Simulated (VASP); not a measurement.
Band gaps of CdTe (zinc blende) from VASP (PAW), without and with spin-orbit coupling. Semilocal levels are at their own relaxed cell, hybrids and mBJ at PBE's, where the cell of the runs with spin-orbit coupling is slightly smaller than that of the runs without, so that their shifts also hold a small effect of volume; 0.00 means no gap at that level.  Unless said otherwise, spin-orbit coupling is left out, though it shifts the bands of the heavy elements here. mBJ is a potential without an energy functional, so only the levels count.

The cell of the LDA run:

```cif
data_Cd4Te4
_chemical_formula_sum 'Cd4 Te4'
_space_group_name_H-M_alt 'F-43m'
_space_group_IT_number 216
_space_group_name_Hall 'F -4 2 3'
_cell_length_a 6.40573
_cell_length_b 6.40573
_cell_length_c 6.40573
_cell_angle_alpha 90.000
_cell_angle_beta 90.000
_cell_angle_gamma 90.000
loop_
_atom_site_label
_atom_site_type_symbol
_atom_site_symmetry_multiplicity
_atom_site_Wyckoff_symbol
_atom_site_fract_x
_atom_site_fract_y
_atom_site_fract_z
_atom_site_occupancy
Cd1 Cd 4 a 0.00000 0.00000 0.00000 1
Te1 Te 4 d 0.75000 0.75000 0.75000 1
```
(The calculation used a cell of 2 atoms; values per cell refer to that cell.)

```json
[
 {"level": "LDA", "gap without SOC (eV)": "0.66", "gap with SOC (eV)": "…", "shift (eV)": "…"},
 {"level": "PBE", "gap without SOC (eV)": "0.59", "gap with SOC (eV)": "…", "shift (eV)": "…"},
 {"level": "r2SCAN", "gap without SOC (eV)": "1.17", "gap with SOC (eV)": "0.91", "shift (eV)": "-0.26"},
 {"level": "mBJ (TB09)", "gap without SOC (eV)": "1.64", "gap with SOC (eV)": "1.40", "shift (eV)": "-0.24"},
 {"level": "HSE06", "gap without SOC (eV)": "1.35", "gap with SOC (eV)": "1.08", "shift (eV)": "-0.27"}
]
```

Question: Complete the blanks.

Answer: 
- PBE, gap with SOC (eV): 0.33
- PBE, shift (eV): -0.26
- LDA, gap with SOC (eV): 0.38
- LDA, shift (eV): -0.28

Only levels that ran to the end are used. Left out are those held back, those with too coarse a band path, GW runs whose mesh misses a band edge, hybrids' fits of cells that aren't cubic and levels without matching references; a question may draw on a part of the rest.

The compound is CdTe in the zinc blende structure.
